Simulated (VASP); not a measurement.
# Nb in VASP: single point with r2SCAN

Aim: the single point of Nb with r2SCAN.

Everything below comes from runs of VASP 6.6.1. Logs are shortened: lines on timing, memory, paths and dates and some standing lists are left out, and cuts for length are marked.

## (1) The structure

The cell holds a slab with vacuum, 1 atom: a = 3.188 Å, b = 3.188 Å, c = 14.000 Å, α = 90.00°, β = 90.00°, γ = 90.00°.

The cell was built by a generator and needn't be a form met in nature.

## (2) Single point, r2SCAN, collinear spin, typed start

The input, POSCAR:

```
Nb
1.0
    3.1878342700      0.0000000000      0.0000000000
    0.0000000000      3.1878342700      0.0000000000
    0.0000000000      0.0000000000     14.0000000000
Nb
1
Direct
    0.0000000000      0.0000000000      0.5000000000
```

The input, INCAR.step1:

```
SYSTEM = Nb
ALGO = Normal
EDIFF = 1E-4
ENCUT = 520
GGA = PE
ISMEAR = -1
ISPIN = 2
LASPH = .TRUE.
LCHARG = .FALSE.
LMAXMIX = 4
LREAL = .FALSE.
LWAVE = .TRUE.
MAGMOM = 1
NBANDS = 16
NELM = 150
PREC = Accurate
SIGMA = 0.05
```

The input, INCAR.step2:

```
SYSTEM = Nb
ALGO = Normal
EDIFF = 1E-6
ENCUT = 520
ISIF = 2
ISMEAR = -1
ISPIN = 2
ISTART = 1
LASPH = .TRUE.
LCHARG = .FALSE.
LMAXMIX = 4
LMIXTAU = .TRUE.
LORBIT = 11
LREAL = .FALSE.
LWAVE = .FALSE.
MAGMOM = 1
METAGGA = R2SCAN
NBANDS = 16
NELM = 150
PREC = Accurate
SIGMA = 0.05
```

The input, KPOINTS:

```
k-points
0
G
  7 7 1
  0 0 0
```

Potentials or basis: VASP PAW PBE potentials, release 64 (Nb_sv).

Launch:

```
> cat potpaw_PBE.64/Nb_sv/POTCAR > POTCAR
> cp INCAR.step1 INCAR
> mpirun -np 1 vasp_std > vasp.out
> cp INCAR.step2 INCAR
> mpirun -np 1 vasp_std > vasp.out
```

OUTCAR:

```text
SYSTEM = Nb
   EDIFF = 1E-6
   ENCUT = 520
   ISIF = 2
   ISMEAR = -1
   ISPIN = 2
   ISTART = 1
   LASPH = .TRUE.
   LORBIT = 11
   LREAL = .FALSE.
   METAGGA = R2SCAN
   NELM = 150
   PREC = Accurate

 ion  position               nearest neighbor table
   1  0.000  0.000  0.500-

  LATTYP: Found a simple tetragonal cell.
 ALAT       =     3.1878342700
 C/A-ratio  =     4.3916963099

  Lattice vectors:

 A1 = (   3.1878342700,   0.0000000000,   0.0000000000)
 A2 = (   0.0000000000,   3.1878342700,   0.0000000000)
 A3 = (   0.0000000000,   0.0000000000,  14.0000000000)

Analysis of symmetry for initial positions (statically):
=====================================================================
 Subroutine PRICEL returns:
 Original cell was already a primitive cell.

 Routine SETGRP: Setting up the symmetry group for a
 simple tetragonal supercell.

 Subroutine GETGRP returns: Found 16 space group operations
 (whereof 16 operations were pure point group operations)
 out of a pool of 16 trial point group operations.

The static configuration has the point symmetry D_4h.

Analysis of symmetry for dynamics (positions and initial velocities):
=====================================================================
 Subroutine PRICEL returns:
 Original cell was already a primitive cell.

 Routine SETGRP: Setting up the symmetry group for a
 simple tetragonal supercell.

 Subroutine GETGRP returns: Found 16 space group operations
 (whereof 16 operations were pure point group operations)
 out of a pool of 16 trial point group operations.

The dynamic configuration has the point symmetry D_4h.

Analysis of structural, dynamic, and magnetic symmetry:
=====================================================================
 Subroutine PRICEL returns:
 Original cell was already a primitive cell.

 Routine SETGRP: Setting up the symmetry group for a
 simple tetragonal supercell.

 Subroutine GETGRP returns: Found 16 space group operations
 (whereof 16 operations were pure point group operations)
 out of a pool of 16 trial point group operations.

The overall configuration has the point symmetry D_4h.

 Subroutine INISYM returns: Found 16 space group operations
 (whereof 16 operations are pure point group operations),
 and found     1 'primitive' translations

----------------------------------------------------------------------------------------

                                     Primitive cell

  volume of cell :     142.2720

  direct lattice vectors                    reciprocal lattice vectors
     3.187834270  0.000000000  0.000000000     0.313692594  0.000000000  0.000000000
     0.000000000  3.187834270  0.000000000     0.000000000  0.313692594  0.000000000
     0.000000000  0.000000000 14.000000000     0.000000000  0.000000000  0.071428571

  length of vectors
     3.187834270  3.187834270 14.000000000     0.313692594  0.313692594  0.071428571

  position of ions in fractional coordinates (direct lattice)
     0.000000000  0.000000000  0.500000000

  ion indices of the primitive-cell ions
   primitive index   ion index
                 1           1

----------------------------------------------------------------------------------------

 KPOINTS: k-points

Automatic generation of k-mesh.
 Grid dimensions read from file:
 generate k-points for:    7    7    1

 Generating k-lattice:

  Cartesian coordinates                     Fractional coordinates (reciprocal lattice)
     0.044813228  0.000000000  0.000000000     0.142857143  0.000000000  0.000000000
     0.000000000  0.044813228  0.000000000     0.000000000  0.142857143  0.000000000
     0.000000000  0.000000000  0.071428571     0.000000000  0.000000000  1.000000000

  Length of vectors
     0.044813228  0.044813228  0.071428571

  Shift w.r.t. Gamma in fractional coordinates (k-lattice)
     0.000000000  0.000000000  0.000000000

 Subroutine IBZKPT returns following result:
 ===========================================

 Found     10 irreducible k-points:

 Following reciprocal coordinates:
            Coordinates               Weight
  0.000000  0.000000  0.000000      1.000000
  0.142857  0.000000  0.000000      4.000000
  0.285714  0.000000  0.000000      4.000000
  0.428571  0.000000  0.000000      4.000000
  0.142857  0.142857  0.000000      4.000000
  0.285714  0.142857  0.000000      8.000000
  0.428571  0.142857  0.000000      8.000000
  0.285714  0.285714  0.000000      4.000000
  0.428571  0.285714  0.000000      8.000000
  0.428571  0.428571  0.000000      4.000000
   k-points           NKPTS =     10   k-points in BZ     NKDIM =     10   number of bands    NBANDS=     16
   number of dos      NEDOS =    301   number of ions     NIONS =      1
   total plane-waves  NPLWV =  62208
   dimension x,y,z NGX =    24 NGY =   24 NGZ =  108
   dimension x,y,z NGXF=    48 NGYF=   48 NGZF=  216
   ions per type =               1
   NGX,Y,Z   is equivalent  to a cutoff of  12.52, 12.52, 12.82 a.u.
   NGXF,Y,Z  is equivalent  to a cutoff of  25.03, 25.03, 25.65 a.u.
 SYSTEM =  Nb
   PREC   = accura    normal or accurate (medium, high low for compatibility)
   ISTART =      1    job   : 0-new  1-cont  2-samecut
   ICHARG =      0    charge: 1-file 2-atom 10-const
   ISPIN  =      2    spin polarized calculation?
   LNONCOLLINEAR =      F non collinear calculations
   LSORBIT =      F    spin-orbit coupling
   LASPH  =      T    aspherical Exc in radial PAW
   ENCUT  =  520.0 eV  38.22 Ry    6.18 a.u.   5.93  5.93 26.03*2*pi/ulx,y,z
   NELM   =    150;   NELMIN=  2; NELMDL=  0     # of ELM steps
   EDIFF  = 0.1E-05   stopping-criterion for ELM
   LREAL  =      F    real-space projection
   EDIFFG = 0.1E-04   stopping-criterion for IOM
   NSW    =      0    number of steps for IOM
   IBRION =     -1    ionic relax: 0-MD 1-quasi-New 2-CG
   NFREE  =      0    steps in history (QN), initial steepest desc. (CG)
   ISIF   =      2    stress and relaxation
   ISYM   =      2    0-nonsym 1-usesym 2-fastsym
   POTIM  = 0.5000    time-step for ionic-motion
   TEBEG  =    0.0;   TEEND  =   0.0 temperature during run
   PSTRESS=    0.0 pullay stress
   NELECT =      13.0000    total number of electrons
   NUPDOWN=      -1.0000    fix difference up-down
   EMIN   =  10.00;   EMAX   =-10.00  energy-range for DOS
   EFERMI =   0.00;   METHOD = LEGACY
   ISMEAR =    -1;   SIGMA  =   0.05  broadening in eV -4-tet -1-fermi 0-gaus
   EFERMI_NEDOS =   21; number of points for ismear=-14 and -15
   IALGO  =     38    algorithm
   IMIX   =      4    mixing-type and parameters
     AMIX     =   0.40;   BMIX     =  1.00
     AMIX_MAG =   1.60;   BMIX_MAG =  1.00
  volume/ion in A,a.u.               =     142.27       960.10
  Fermi-wavevector in a.u.,A,eV,Ry     =   0.737365  1.393419  7.397594  0.543708
  Thomas-Fermi vector in A             =   1.831029
   LORBIT       =     11    0 simple, 1 ext, 2 COOP (PROOUT), +10 PAW based schemes
   METAGGA = R2SCAN    functional components
   LHFCALC =     F    Hartree Fock is set to
   AEXX    =    0.0000 exact exchange contribution
   IVDW    =     0    specifies the selected vdW correction
   LEPSILON=     F    determine dielectric tensor
   LRPA    =     F    only Hartree local field effects (RPA)
 spin polarized calculation
  energy-cutoff  :      520.00
  volume of cell :      142.27
 maximum number of plane-waves:      3868
 NGX is ok and might be reduce to    24
   NGX = 11   NGY = 11   NGZ = 53

 number of electron      13.0000002 magnetization       0.3294064

 Free energy of the ion-electron system (eV)
  ---------------------------------------------------
  ext. energy  EPLUGINS =         0.00000000
  ---------------------------------------------------
  free energy    TOTEN  =       -20.44518855 eV

  energy without entropy =      -20.43065722  energy(sigma->0) =      -20.43792289

 E-fermi :  -1.9547     XC(G=0):  -3.3011

 val. band max:       -1.9999584231   @ k =   0.4286   0.1429   0.0000
 cond. band min:      -1.9189711568   @ k =   0.0000   0.0000   0.0000
 fundamental gap:      0.0809872663
 Fermi energy:        -1.9546824224

 spin component 1

 k-point     1 :       0.0000    0.0000    0.0000
  band No.  band energies     occupation
      1     -59.3709      1.00000
      2     -35.0062      1.00000
      3     -34.3233      1.00000
      4     -34.3233      1.00000
      5      -5.6442      1.00000
      6      -3.5264      1.00000
[... 8 lines left out ...]
     15       6.6627      0.00000
     16       7.6944      0.00000
[... 153 lines left out ...]
 k-point    10 :       0.4286    0.4286    0.0000
  band No.  band energies     occupation
      1     -59.3140      1.00000
      2     -34.9429      1.00000
      3     -34.6160      1.00000
      4     -34.6147      1.00000
      5      -3.6052      1.00000
      6      -2.3293      0.99944
[... 8 lines left out ...]
     15       7.3065      0.00000
     16       8.4899      0.00000
 Fermi energy:        -1.9546824224

 spin component 2

 k-point     1 :       0.0000    0.0000    0.0000
  band No.  band energies     occupation
      1     -59.1942      1.00000
      2     -34.7109      1.00000
      3     -34.1615      1.00000
      4     -34.1615      1.00000
      5      -5.4817      1.00000
      6      -3.4961      1.00000
[... 8 lines left out ...]
     15       6.7415      0.00000
     16       7.8842      0.00000
[... 153 lines left out ...]
 k-point    10 :       0.4286    0.4286    0.0000
  band No.  band energies     occupation
      1     -59.1366      1.00000
      2     -34.6441      1.00000
      3     -34.4587      1.00000
      4     -34.4575      1.00000
      5      -3.2790      1.00000
      6      -2.2578      0.99768
[... 8 lines left out ...]
     15       7.5399      0.00000
     16       8.6578      0.00000

------------------------ aborting loop because EDIFF is reached ----------------------------------------

  FORCE on cell =-STRESS in cart. coord.  units (eV):
  Direction    XX          YY          ZZ          XY          YZ          ZX
  --------------------------------------------------------------------------------------
  -------------------------------------------------------------------------------------
  Total       -6.7028692     -6.7028692     -0.0031008      0.0000000     -0.0000000      0.0000000
  in kB      -75.4834637    -75.4834637     -0.0349191      0.0000000     -0.0000000      0.0000000
  external PRESSURE =     -50.3339488 kB  Pullay stress =       0.0000000 kB

 VOLUME and BASIS-vectors are now :
 -----------------------------------------------------------------------------
  energy-cutoff  :      520.00
  volume of cell :      142.27
      direct lattice vectors                 reciprocal lattice vectors
     3.187834270  0.000000000  0.000000000     0.313692594  0.000000000  0.000000000
     0.000000000  3.187834270  0.000000000     0.000000000  0.313692594  0.000000000
     0.000000000  0.000000000 14.000000000     0.000000000  0.000000000  0.071428571

 POSITION                                       TOTAL-FORCE (eV/Angst)
 -----------------------------------------------------------------------------------
      0.00000      0.00000      7.00000         0.000000      0.000000      0.000000
 -----------------------------------------------------------------------------------
    total drift:                                0.000000      0.000000      0.000000

  FREE ENERGIE OF THE ION-ELECTRON SYSTEM (eV)
  ---------------------------------------------------
  free  energy   TOTEN  =       -20.4451885543 eV

  energy  without entropy=      -20.4306572233  energy(sigma->0) =      -20.43792289

 total charge

# of ion       s       p       d       tot
------------------------------------------
    1        2.174   5.906   2.327  10.407

 magnetization (x)

# of ion       s       p       d       tot
------------------------------------------
    1        0.000   0.004   0.184   0.188
```

It took 3.1 min on 1 thread of Intel Xeon 6975P-C (Granite Rapids), shared host; peak memory 0.31 GiB.

What came out:

| Property | Result |
| --- | --- |
| Free energy | -20.4452 eV |
| Band gap on the k mesh | none (metal or under the smearing width) |
| Net moment | 0.33 μB per cell |
| Site moments | Nb +0.19 μB |
| Valence electrons inside the program's atomic spheres | Nb 10.41 |

Caveat: the PAW data sets were made with another functional, which shifts forces and pressure a little.
